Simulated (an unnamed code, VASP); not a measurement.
# CuF: VASP beside the unnamed code

Aim: how closely do two programs agree when they are given the same cell, functional and k mesh? The cell is generated by rule, not measured, and may not be a known phase. The cell is taken from a series of runs on this material, whose earlier steps may have relaxed, scaled, displaced or heated it; both programs get it as it stands.

Method: plane waves, with VASP 6.6.1 beside it; PBE, in the unnamed code.

The structure was built from a prototype and need not be the compound's stable phase.

### 1. Starting point

The structure is hexagonal, space group P6_3/mmc (No. 194). Conventional cell: a = 3.534 Å, b = 3.534 Å, c = 5.532 Å, α = 90.00°, β = 90.00°, γ = 120.00°. Nearest to Cu lie 3 F at 2.04 Å. F has 3 Cu at 2.04 Å nearest. Farther neighbours and most contacts between anions are not listed.

### 2. The unnamed code: single point, PBE, pair 1

The unnamed code runs on its default PAW (the set named soft_2) files.

A single point takes one fixed geometry, so differences don't come from the geometry; what else differs is listed under the comparison.

input.yaml

```yaml
crystal:
  lattice:
    - [-3.5336794622, 0.0, 0.0]
    - [0.0, 0.0, -5.532231747]
    - [1.766839731, -9.1807685493, 0.0]
  atoms:
    - { symbol: Cu, position: [0.2222222222, 0.75, 0.4444444444] }
    - { symbol: Cu, position: [0.5555555556, 0.75, 0.1111111111] }
    - { symbol: Cu, position: [0.8888888889, 0.75, 0.7777777778] }
    - { symbol: Cu, position: [0.7777777778, 0.25, 0.5555555556] }
    - { symbol: Cu, position: [0.1111111111, 0.25, 0.2222222222] }
    - { symbol: Cu, position: [0.4444444444, 0.25, 0.8888888889] }
    - { symbol: F, position: [0.7777777778, 0.75, 0.5555555556] }
    - { symbol: F, position: [0.1111111111, 0.75, 0.2222222222] }
    - { symbol: F, position: [0.4444444444, 0.75, 0.8888888889] }
    - { symbol: F, position: [0.2222222222, 0.25, 0.4444444444] }
    - { symbol: F, position: [0.5555555556, 0.25, 0.1111111111] }
    - { symbol: F, position: [0.8888888889, 0.25, 0.7777777778] }
kpoints:
  mp_grid: { grid: [10, 6, 10] }
hamiltonian:
  xc: pbe
scf:
  occupations: { method: methfessel_paxton, width: 0.15 }
output:
  forces: true
  stress: true
  eigenvalues: true
```

The run is started by

```
> dft run input.yaml --threads 4 --pin off --max-ram 7168MiB --backend cpu --events-out ev --progress --plain --runs-dir out
```

Numbers of over 12 decimals in the logs are rounded to 6 here.

Log:

```text
Engine: dft, aarch64-unknown-linux-gnu
Pseudopotentials: kind: paw
Pseudopotential: Cu, paw, valence charge 19, recommended cutoff 420 eV (normal), Cu.paw
Pseudopotential: F, paw, valence charge 7, recommended cutoff 420 eV (normal), F.paw
Functional definition: PBE
  parameter kappa = 0.804
  parameter beta = 0.066725
  exchange = pbe_x(kappa = kappa, mu = beta*pi^2/3)
  correlation = pbe_c(beta = beta)
Crystal: 12 atoms, lattice volume = 179.476 Å³
Basis set: ecut = 420 eV, 3469 PW (Γ), exchange–correlation on 48×80×128 points (8 copies of the dense FFT grid, shifted against one another)
Bands: 94, of which v1, the nominal top of the filled ones, is band 78 counted from 1 (77 counted from 0)
Symmetry: 24 space group operations
Space group: P63/mmc (ITA 194), of the structure as read, at distance tolerance 5.6e-5 Å
k-points: 124 of 600
Non-local potential: Cu, projectors of the file, l = 0: 3, l = 1: 2, l = 2: 3, l = 3: 1
Non-local potential: F, projectors of the file, l = 0: 2, l = 1: 2, l = 2: 1
PAW form: soft (Blöchl's): semilocal exchange-correlation on the pseudo side does not see the compensation charge
PAW one-centre angular grid: Cu, 590 points (default); XC on 64 Gauss nodes
PAW one-centre angular grid: F, 110 points (default); XC on 64 Gauss nodes
Initial density: superposition of atomic densities (neutral atoms: chi_scale 0, normalization atom), corrected by the library's trained network
Initial wavefunctions: pseudopotential atomic-orbital guess
Functional: x = pbe(κ = 0.804, μ = 0.219515), c = pbe(β = 0.066725)
SCF iter   1: F=—  HF=-44593.919690 eV  |F-HF|=—  |Δ(HF+E_count)|=         —  Δρ=4.09e-3  dr2=1.90e-2  ethr=1.77e-3  ⟨swp⟩=5.1  Hψ=41335  notcnv=0  defer=202
preconditioner: auto → LDOS  [metal: Δε(μ)=0.001 eV  Ē_g=10.900 eV  σ=0.150 eV  W_gap=0.00  n_scr=58 (ndim 8)  ℏωp=28.8 eV  f_vac=0.190  D(μ)=7.84/eV (n_scr^D=68)  β→1.0]
SCF iter   2: F=—  HF=-44593.929026 eV  |F-HF|=—  |Δ(HF+E_count)|=   9.34e-3  S|Δr|=    0.00e0  Δρ=5.80e-3  dr2=3.37e-2  ethr=1.22e-5  ⟨swp⟩=2.1  Hψ=20922  notcnv=0  defer=183
SCF iter   3: F=—  HF=-44593.922412 eV  |F-HF|=—  |Δ(HF+E_count)|=   6.61e-3  S|Δr|=    0.00e0  Δρ=2.82e-3  dr2=7.74e-3  ethr=1.22e-5  ⟨swp⟩=2.0  Hψ=19597  notcnv=0  defer=183
SCF iter   4: F=—  HF=-44593.920488 eV  |F-HF|=—  |Δ(HF+E_count)|=   1.92e-3  S|Δr|=    0.00e0  Δρ=7.13e-4  dr2=4.85e-4  ethr=4.96e-6  ⟨swp⟩=2.0  Hψ=14280  notcnv=0  defer=183
SCF iter   5: F=—  HF=-44593.920378 eV  |F-HF|=—  |Δ(HF+E_count)|=   1.10e-4  S|Δr|=    0.00e0  Δρ=7.87e-5  dr2=6.36e-6  ethr=3.11e-7  ⟨swp⟩=2.0  Hψ=16375  notcnv=0  defer=183
SCF iter   6: F=—  HF=-44593.920226 eV  |F-HF|=—  |Δ(HF+E_count)|=   1.52e-4  S|Δr|=    0.00e0  Δρ=9.80e-6  dr2=1.13e-7  ethr=4.08e-9  ⟨swp⟩=2.0  Hψ=16557  notcnv=0  defer=183
SCF iter   7: F=-44593.920226 eV  HF=-44593.920226 eV  |F-HF|=7.83e-9  |Δ(HF+E_count)|=   9.53e-8  S|Δr|=    0.00e0  Δρ=2.79e-6  dr2=8.51e-9  ethr=6.41e-11  ⟨swp⟩=8.1  Hψ=44953  notcnv=0
SCF 1 converged in 7 iterations: F = -44593.920226 eV  dr2 = 8.51e-9
  greatest PAW one-centre occupation: 1.000 electrons in one spin orbital (limit 2), on the Cu atom at site 5 (counted from 0), in its partial waves of l = 0
SCF converged after 7 iterations
Stability not checked: this state was not tested for a lower state beside it, because cold or Methfessel-Paxton smearing, or corrected tetrahedra, fill the levels in a way that the test cannot read (fill_not_monotonic; see scf.lower_state_search)
Free energy (F): -44593.920226 eV
Harris-Foulkes:  -44593.920226 eV  (|F-HF|=7.83e-9)
Internal energy: -44593.916487 eV  (E = F + TS)
E sigma→0 (E₀):  -44593.919291 eV
Entropy (-TS):   -0.003738 eV (-0.312 meV/atom)
Fermi energy:    6.974282 eV
--- Per-component energies (eV) ---
  E_band       = -3267.070875
  E_kinetic    = 3030.013774
  E_local      = -35332.579488  (includes V_loc(G=0)·N_el)
  E_nonlocal   = 2914.501274
  E_hartree    = 15353.331458
  E_xc         = -990.250648
  E_vxc        = -1271.929603  (∫ρ·V_xc dr)
  E_paw        = -11291.778195  (= ΣΔE_a)
  E_vpaw       = -3313.772896  (= ΣTr[D̂ρ^β])
  E_aug_tail   = 0.014091  (compensation charges beyond the density's cutoff)
  E_ewald      = -18277.168754
  E_smearing   = -0.003738  (= −TS)
  E_closure    = 0.000000  (closes the sum)
  Σ components = -44593.920226   (vs F -44593.920226, Δ=0.00e0)
--- Forces (eV/Å), atoms counted from 1 ---
  atom   1  Cu    -0.00000000    -0.00128263    -0.00000000
  atom   2  Cu    -0.00000000    -0.00128263    -0.00000000
  atom   3  Cu    -0.00000000    -0.00128263    -0.00000000
  atom   4  Cu     0.00000000     0.00128263     0.00000000
  atom   5  Cu     0.00000000     0.00128263     0.00000000
  atom   6  Cu     0.00000000     0.00128263     0.00000000
  atom   7  F      0.00000000     0.00111169    -0.00000000
  atom   8  F      0.00000000     0.00111169    -0.00000000
  atom   9  F      0.00000000     0.00111169    -0.00000000
  atom  10  F     -0.00000000    -0.00111169     0.00000000
  atom  11  F     -0.00000000    -0.00111169     0.00000000
  atom  12  F     -0.00000000    -0.00111169     0.00000000
  max |Σ_I F_I| component: 2.39e-18 eV/Å
--- Stress (GPa, compression-positive) ---
        0.010942      -0.000000      -0.000000
       -0.000000       0.006481      -0.000000
       -0.000000      -0.000000      -0.004163
  P = ⅓ Tr σ = 0.0044 GPa (0.044 kbar)
--- Band table (eV; the first three rows and the last of 124) ---
  k-point 0: bands = [... 74 lower, 6.5628, 6.9720, 6.9720, 6.9868, 6.9868, 8.3881, 8.3881, 10.0125, ... 12 higher]
  k-point 1: bands = [... 74 lower, 6.6169, 6.9644, 6.9647, 6.9779, 6.9808, 8.0222, 8.7740, 10.0374, ... 12 higher]
  k-point 2: bands = [... 74 lower, 6.6748, 6.9369, 6.9435, 6.9578, 6.9629, 7.6847, 9.1711, 10.1115, ... 12 higher]
  k-point 123: bands = [... 74 lower, 6.3725, 6.3725, 6.3813, 6.3813, 10.5917, 10.5917, 10.7369, 10.7369, ... 12 higher]
```

Elapsed: 26 s, on 4 threads of Arm Neoverse V2, shared host.

The run ends at a pressure of 0.00 GPa, with forces up to 0.0013 eV/Å.

### 3. VASP: single point, PBE, pair 1

The same cell, functional, mesh and smearing now go to VASP, with its own data sets.

Lines of VASP's logs that name or quote its potential files are left out.

INCAR

```
SYSTEM = CuF
PREC = Accurate
ENCUT = 600
EDIFF = 1E-06
NELM = 120
ISMEAR = 1
SIGMA = 0.15
LREAL = .FALSE.
ALGO = Normal
GGA = PE
NBANDS = 66
LASPH = .TRUE.
LORBIT = 11
LWAVE = .FALSE.
LCHARG = .FALSE.
ISIF = 2
GGA_COMPAT = .FALSE.
KPAR = 2
```

POSCAR

```
CuF
1.0
   -3.5336794622      0.0000000000      0.0000000000
    0.0000000000      0.0000000000     -5.5322317470
    1.7668397310     -9.1807685493      0.0000000000
Cu F
6 6
Direct
    0.2222222222      0.7500000000      0.4444444444
    0.5555555555      0.7500000000      0.1111111111
    0.8888888888      0.7500000000      0.7777777778
    0.7777777777      0.2500000000      0.5555555556
    0.1111111111      0.2500000000      0.2222222222
    0.4444444444      0.2500000000      0.8888888889
    0.7777777777      0.7500000000      0.5555555556
    0.1111111111      0.7500000000      0.2222222222
    0.4444444444      0.7500000000      0.8888888889
    0.2222222222      0.2500000000      0.4444444444
    0.5555555555      0.2500000000      0.1111111111
    0.8888888888      0.2500000000      0.7777777778
```

KPOINTS

```
Automatic mesh
0
Gamma
10 6 10
0 0 0
```

The projector-augmented-wave data sets are Cu and F (PBE family, release 64).

The run is started by

```
> mpirun -np 2 vasp_std
```

Log:

```text
[banner, memory and clock lines left out]
running    2 mpi-ranks, on    1 nodes
 distrk:  each k-point on    1 cores,    2 groups
 distr:  one band on    1 cores,    1 groups

 POSCAR found type information on POSCAR CuF
 POSCAR found :  2 types and      12 ions
 LDA part: xc-table for (Slater+PW92), standard interpolation
 POSCAR, INCAR and KPOINTS ok, starting setup
 FFT: planning ... GRIDC
 FFT: planning ... GRID_SOFT
 FFT: planning ... GRID
 WAVECAR not read
 entering main loop
       N       E                     dE             d eps       ncg     rms          rms(c)
DAV:   1     0.154501617146E+04    0.15450E+04   -0.52591E+04 16376   0.257E+03
DAV:   2     0.328087609229E+03   -0.12169E+04   -0.11419E+04 16632   0.608E+02
DAV:   3    -0.759684206928E+01   -0.33568E+03   -0.32071E+03 20248   0.317E+02
DAV:   4    -0.469368365249E+02   -0.39340E+02   -0.37969E+02 25356   0.115E+02
DAV:   5    -0.479190487643E+02   -0.98221E+00   -0.97472E+00 23340   0.260E+01    0.140E+01
DAV:   6    -0.445524467399E+02    0.33666E+01   -0.35665E+01 23824   0.621E+01    0.103E+01
DAV:   7    -0.429371055086E+02    0.16153E+01   -0.10484E+01 24322   0.427E+01    0.320E+00
DAV:   8    -0.429222474287E+02    0.14858E-01   -0.61285E-01 21064   0.437E+00    0.157E+00
DAV:   9    -0.428874188053E+02    0.34829E-01   -0.10200E-01 21762   0.293E+00    0.303E-01
DAV:  10    -0.428883665053E+02   -0.94770E-03   -0.14979E-02 23188   0.109E+00    0.182E-01
DAV:  11    -0.428889230242E+02   -0.55652E-03   -0.39461E-03 23820   0.793E-01    0.104E-01
DAV:  12    -0.428888024135E+02    0.12061E-03   -0.11172E-03 21398   0.221E-01    0.137E-02
DAV:  13    -0.428888126831E+02   -0.10270E-04   -0.83974E-05 20158   0.829E-02    0.105E-02
DAV:  14    -0.428888169384E+02   -0.42554E-05   -0.14333E-05 20322   0.211E-02    0.631E-03
DAV:  15    -0.428888163356E+02    0.60279E-06   -0.69550E-06 18192   0.221E-02
   1 F= -.42888816E+02 E0= -.42887480E+02  d E =-.400777E-02
```

OUTCAR, selected parts (step 3):

```text
ion  position               nearest neighbor table
   1  0.222  0.750  0.444-   8 2.04   7 2.04   7 2.04
   2  0.556  0.750  0.111-   8 2.04   9 2.04   8 2.04
   3  0.889  0.750  0.778-   9 2.04   7 2.04   9 2.04
   4  0.778  0.250  0.556-  12 2.04  10 2.04  10 2.04
   5  0.111  0.250  0.222-  11 2.04  10 2.04  11 2.04
   6  0.444  0.250  0.889-  12 2.04  11 2.04  12 2.04
   7  0.778  0.750  0.556-   3 2.04   1 2.04   1 2.04
   8  0.111  0.750  0.222-   2 2.04   1 2.04   2 2.04
   9  0.444  0.750  0.889-   3 2.04   2 2.04   3 2.04
  10  0.222  0.250  0.444-   5 2.04   4 2.04   4 2.04
  11  0.556  0.250  0.111-   5 2.04   6 2.04   5 2.04
  12  0.889  0.250  0.778-   6 2.04   4 2.04   6 2.04

  LATTYP: Found a base centered orthorhombic cell.
 ALAT       =     3.5336794622
 B/A-ratio  =     5.1961524227
 C/A-ratio  =     1.5655726011

 Subroutine GETGRP returns: Found  8 space group operations
 (whereof  4 operations were pure point group operations)

The static configuration has the point symmetry C_2h.
 The point group associated with its full space group is D_2h.

 Found    124 irreducible k-points:

   k-points           NKPTS =    124   k-points in BZ     NKDIM =    124   number of bands    NBANDS=     66

   dimension x,y,z NGX =    28 NGY =   48 NGZ =   80
   dimension x,y,z NGXF=    56 NGYF=   96 NGZF=  160

   ENCUT  =  600.0 eV  44.10 Ry    6.64 a.u.   7.06 11.05 18.67*2*pi/ulx,y,z

   NELECT =     108.0000    total number of electrons

 k-points in reciprocal lattice and weights: Automatic mesh
   0.00000000  0.00000000  0.00000000       0.002
   0.10000000  0.00000000  0.00000000       0.007
   0.20000000  0.00000000  0.00000000       0.007
   0.30000000  0.00000000  0.00000000       0.007
   0.40000000  0.00000000  0.00000000       0.007
   0.50000000  0.00000000 -0.00000000       0.003
   0.00000000  0.16666667  0.00000000       0.003
   0.10000000  0.16666667  0.00000000       0.013
   0.20000000  0.16666667  0.00000000       0.013
[...]
0.00000000  0.33333333  0.50000000       0.003
   0.00000000  0.50000000  0.50000000       0.002

 average (electrostatic) potential at core
       1 -67.1342       2 -67.1342       3 -67.1342       4 -67.1342       5 -67.1342
       6 -67.1342       7 -78.3406       8 -78.3406       9 -78.3406      10 -78.3406
      11 -78.3406      12 -78.3406

 E-fermi :   2.5355

 k-point     1 :       0.0000    0.0000    0.0000
  band No.  band energies     occupation
    ...
     51       2.1245      2.00074
     52       2.5339      1.01802
     53       2.5340      1.01755
     54       2.5486      0.85263
     55       2.5487      0.85220
     56       3.9422     -0.00000
     57       3.9422     -0.00000
     58       5.5644      0.00000
     59       6.8845      0.00000
     60       7.4756      0.00000
    ...

 k-point     2 :       0.1000    0.0000    0.0000
  band No.  band energies     occupation
    ...
     51       2.0955      2.00027
     52       2.4719      1.65098
     53       2.4824      1.55949
     54       2.4962      1.42730
     55       2.5158      1.22022
     56       3.9156     -0.00000
     57       4.2899     -0.00000
     58       5.7369      0.00000
     59       6.9433      0.00000
     60       7.4484      0.00000
    ...

 k-point     3 :       0.2000    0.0000    0.0000
  band No.  band energies     occupation
    ...
     50       2.0277      2.00002
     51       2.0581      2.00006
     52       2.2872      2.04103
     53       2.3420      2.06973
     54       2.3712      2.06478
     55       2.5999      0.34201
     56       4.1580     -0.00000
     57       4.8933     -0.00000
     58       6.2235      0.00000
     59       7.1316      0.00000
    ...

  Total        0.1753732      0.1705873     -0.3854177      0.0000000      0.0000000      0.0000000
  in kB        1.5655507      1.5228276     -3.4406117      0.0000000      0.0000000      0.0000000
  external PRESSURE =      -0.1174111 kB  Pullay stress =       0.0000000 kB

  energy-cutoff  :      600.00
  volume of cell :      179.48
      direct lattice vectors                 reciprocal lattice vectors
    -3.533679462  0.000000000  0.000000000    -0.282991146 -0.054461671  0.000000000
     0.000000000  0.000000000 -5.532231747     0.000000000  0.000000000 -0.180758877
     1.766839731 -9.180768549  0.000000000     0.000000000 -0.108923343  0.000000000

 POSITION                                       TOTAL-FORCE (eV/Angst)
 -----------------------------------------------------------------------------------
     -0.00000     -4.08034     -4.14917        -0.000000     -0.001433     -0.000000
     -1.76684     -1.02009     -4.14917        -0.000000     -0.001433      0.000000
     -1.76684     -7.14060     -4.14917        -0.000000     -0.001433      0.000000
     -1.76684     -5.10043     -1.38306         0.000000      0.001433      0.000000
     -0.00000     -2.04017     -1.38306         0.000000      0.001433     -0.000000
      0.00000     -8.16068     -1.38306         0.000000      0.001433      0.000000
     -1.76684     -5.10043     -4.14917         0.000000      0.001200      0.000000
     -0.00000     -2.04017     -4.14917         0.000000      0.001200      0.000000
      0.00000     -8.16068     -4.14917         0.000000      0.001200      0.000000
     -0.00000     -4.08034     -1.38306        -0.000000     -0.001200      0.000000
     -1.76684     -1.02009     -1.38306        -0.000000     -0.001200     -0.000000
     -1.76684     -7.14060     -1.38306        -0.000000     -0.001200     -0.000000
 -----------------------------------------------------------------------------------
    total drift:                               -0.000000     -0.000000      0.000001

  FREE ENERGIE OF THE ION-ELECTRON SYSTEM (eV)
  ---------------------------------------------------
  free  energy   TOTEN  =       -42.8888163356 eV

  energy  without entropy=      -42.8848085681  energy(sigma->0) =      -42.88748041

 total charge
# of ion       s       p       d       tot
------------------------------------------
    1        0.226   0.166   9.390   9.782
    2        0.226   0.166   9.390   9.782
    3        0.226   0.166   9.390   9.782
    4        0.226   0.166   9.390   9.782
    5        0.226   0.166   9.390   9.782
    6        0.226   0.166   9.390   9.782
    7        1.736   4.306   0.000   6.042
    8        1.736   4.306   0.000   6.042
    9        1.736   4.306   0.000   6.042
   10        1.736   4.306   0.000   6.042
   11        1.736   4.306   0.000   6.042
   12        1.736   4.306   0.000   6.042
--------------------------------------------------
tot         11.771  26.832  56.338  94.942

[... 3 further parts left out ...]
```

This run has no spin polarisation, so a moment on Cu, if there is one, isn't seen. Oxides and halides of Cu are often magnetic insulators, and a metal at this level, without U or exact exchange, may be an artefact.

### 4. Side by side

Known differences besides the potentials themselves: the data sets hold 156 valence electrons in the unnamed code (on its default PAW (the set named soft_2) files) and 108 in VASP; the cutoff is 420 eV in the unnamed code and 600 eV in VASP. Total energies have different zeros and are not compared.

Both answers:

| quantity | unnamed code | VASP | difference |
| --- | --- | --- | --- |
| pressure (GPa) | 0.00 | -0.01 | +0.02 |

(Part 1 of 2 ends here.)

[Lines on the potential files, build, host, timing and source positions are cut from VASP's logs without a mark.]

[Logs are printed without paths, hosts, clocks, repeated set-up lines and the standing remarks that a program may print on its own settings, such as how far it seeks lower states.]

[Hosts, paths, dates, database ids (printed as entryN), source tags and the programs' standing remarks are cut or masked in the printed files.]

[VASP runs that did not converge can be left out without a line of their own.]
